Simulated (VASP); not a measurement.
Input of a VASP 6.6.1 run:

Contents of INCAR:

```
  PREC = Accurate
  ENCUT = 520
  EDIFF = 1E-6
  ISMEAR = -1
  SIGMA = 0.08
  LREAL = F
  LASPH = T
  NELM = 60
  ALGO = Normal
  ISIF = 2
  LWAVE = F
  LCHARG = F
  GGA = PS
  NBANDS = 8
```

KPOINTS

```
Automatic mesh
0
Gamma
  19 19 17
```

The input POSCAR:

```
Li
1.0
    2.3459841651      0.0000000000      0.0000000000
   -1.1729920825      2.0316818839      0.0000000000
    0.0000000000      0.0000000000      2.1168876061
Li
1
Direct
    0.0000000000      0.0000000000      0.0000000000
```

Potentials or basis: VASP PAW PBE potentials, release 64 (Li_sv).

Command:

```console
$ cat potpaw_PBE.64/Li_sv/POTCAR > POTCAR
$ mpirun -np 1 vasp_std > vasp.out
```

Predict the band gap on the k mesh.

none (metal or under the smearing width).

The PBEsol single point behind this took 8.4 s on one MPI rank of Intel Xeon 6975P-C (Granite Rapids). The host was shared with other jobs.
